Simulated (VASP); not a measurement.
All values below come from SCAN meta-GGA, VASP's PBE PAW potentials (set 64) (plane waves; VASP 6.6.1).

VASP ran on this input.

### KPOINTS_OPT
```
k-points along high-symmetry lines
10
Line-mode
Reciprocal
  0.000000   0.000000   0.000000 ! GAMMA
  0.500000   0.000000   0.500000 ! X

  0.500000   0.000000   0.500000 ! X
  0.625000   0.250000   0.625000 ! U

  0.375000   0.375000   0.750000 ! K
  0.000000   0.000000   0.000000 ! GAMMA

  0.000000   0.000000   0.000000 ! GAMMA
  0.500000   0.500000   0.500000 ! L

  0.500000   0.500000   0.500000 ! L
  0.500000   0.250000   0.750000 ! W

  0.500000   0.250000   0.750000 ! W
  0.500000   0.000000   0.500000 ! X
```

### KPOINTS
```
K-points
0
gamma
  8 8 8
0 0 0
```

### INCAR
```
SYSTEM = SrTe
PREC = Accurate; ENCUT = 520; LREAL = F
LASPH = T
EDIFF = 1E-7; NELM = 100; ALGO = Normal
LMAXMIX = 4; LMIXTAU = T
ISMEAR = -5
METAGGA = SCAN
ISIF = 2
LWAVE = F; LCHARG = F; LORBIT = 11
NEDOS = 601
```

File POSCAR:
```
SrTe
1.0
  0.0000000000   3.3514733170   3.3514733170
  3.3514733170   0.0000000000   3.3514733170
  3.3514733170   3.3514733170   0.0000000000
Sr Te
1 1
Cartesian
  0.0000000000   0.0000000000   0.0000000000
  3.3514733170   3.3514733170   3.3514733170
```

POTCAR, in this order: Sr_sv Te (PBE.64 set). Program: vasp_std.

The run wrote:

**OSZICAR**
```
       N       E                     dE             d eps       ncg     rms          rms(c)
DAV:   1     0.174330333999E+02    0.17433E+02   -0.71275E+03   696   0.119E+03
DAV:   2    -0.622814859014E+02   -0.79715E+02   -0.75132E+02   828   0.210E+02
DAV:   3    -0.675386773725E+02   -0.52572E+01   -0.52060E+01  1032   0.497E+01
DAV:   4    -0.678825250829E+02   -0.34385E+00   -0.34222E+00  1040   0.112E+01
DAV:   5    -0.678878426108E+02   -0.53175E-02   -0.53164E-02   964   0.139E+00    0.127E+01
DAV:   6    -0.630536263466E+02    0.48342E+01   -0.29593E+00   820   0.121E+01    0.951E+00
DAV:   7    -0.641936618138E+02   -0.11400E+01   -0.10777E+00   788   0.123E+01    0.166E+00
DAV:   8    -0.640674453356E+02    0.12622E+00   -0.92616E-01  1056   0.758E+00    0.278E+00
DAV:   9    -0.633347215990E+02    0.73272E+00   -0.26237E-01   748   0.596E+00    0.701E-01
DAV:  10    -0.634134450675E+02   -0.78723E-01   -0.20042E-01  1012   0.464E+00    0.117E+00
DAV:  11    -0.633885167478E+02    0.24928E-01   -0.17629E-02   860   0.166E+00    0.938E-01
DAV:  12    -0.634187993645E+02   -0.30283E-01   -0.33571E-02   712   0.254E+00    0.460E-01
DAV:  13    -0.634379423963E+02   -0.19143E-01   -0.90140E-03   768   0.118E+00    0.392E-01
DAV:  14    -0.634550644570E+02   -0.17122E-01   -0.12152E-02   712   0.161E+00    0.275E-01
DAV:  15    -0.634553274057E+02   -0.26295E-03   -0.10220E-03  1064   0.366E-01    0.655E-02
DAV:  16    -0.634553097220E+02    0.17684E-04   -0.21066E-04   784   0.182E-01    0.812E-02
DAV:  17    -0.634554492938E+02   -0.13957E-03   -0.24395E-04   788   0.196E-01    0.202E-02
DAV:  18    -0.634555168963E+02   -0.67603E-04   -0.25385E-04   772   0.218E-01    0.365E-02
DAV:  19    -0.634555136308E+02    0.32655E-05   -0.12377E-05  1012   0.399E-02    0.200E-02
DAV:  20    -0.634555143537E+02   -0.72281E-06   -0.38174E-07   908   0.758E-03    0.193E-02
DAV:  21    -0.634555197944E+02   -0.54407E-05   -0.33318E-06  1152   0.222E-02    0.167E-02
DAV:  22    -0.634555208067E+02   -0.10123E-05   -0.10082E-05   752   0.443E-02    0.170E-02
DAV:  23    -0.634555196760E+02    0.11307E-05   -0.53777E-07   872   0.829E-03    0.938E-03
DAV:  24    -0.634555171172E+02    0.25588E-05   -0.16566E-07   756   0.549E-03    0.847E-03
DAV:  25    -0.634555146060E+02    0.25112E-05   -0.38680E-07   760   0.762E-03    0.632E-03
DAV:  26    -0.634555146187E+02   -0.12779E-07   -0.66657E-07   748   0.124E-02
   1 F= -.63455515E+02 E0= -.63455515E+02  d E =0.000000E+00
       N       E                     dE             ncg
       N       E                     dE             ncg
       N       E                     dE             ncg
```

File OUTCAR:
```
------------------------ aborting loop because EDIFF is reached ----------------------------------------
  FORCE on cell =-STRESS in cart. coord.  units (eV):
  Direction    XX          YY          ZZ          XY          YZ          ZX
  --------------------------------------------------------------------------------------
  Total        0.0096077      0.0096077      0.0096077      0.0000000      0.0000000      0.0000000
  in kB        0.2044517      0.2044517      0.2044517      0.0000000      0.0000000      0.0000000
  external PRESSURE =       0.2044517 kB  Pullay stress =       0.0000000 kB
  volume of cell :       75.29
      direct lattice vectors                 reciprocal lattice vectors
     0.000000000  3.351473317  3.351473317    -0.149188119  0.149188119  0.149188119
     3.351473317  0.000000000  3.351473317     0.149188119 -0.149188119  0.149188119
     3.351473317  3.351473317  0.000000000     0.149188119  0.149188119 -0.149188119
 POSITION                                       TOTAL-FORCE (eV/Angst)
 -----------------------------------------------------------------------------------
      0.00000      0.00000      0.00000        -0.000000     -0.000000     -0.000000
      3.35147      3.35147      3.35147         0.000000      0.000000      0.000000
 -----------------------------------------------------------------------------------
    total drift:                                0.000000      0.000000      0.000000
  FREE ENERGIE OF THE ION-ELECTRON SYSTEM (eV)
  ---------------------------------------------------
  free  energy   TOTEN  =       -63.4555146187 eV

  energy  without entropy=      -63.4555146187  energy(sigma->0) =      -63.45551462

 total charge

# of ion       s       p       d       tot
------------------------------------------
    1        2.005   5.819   0.168   7.992
    2        1.309   2.169   0.003   3.482
--------------------------------------------------
tot          3.315   7.988   0.171  11.474
```
(Selected blocks of OUTCAR.)

The compound is SrTe in the rock salt structure. It was relaxed first.
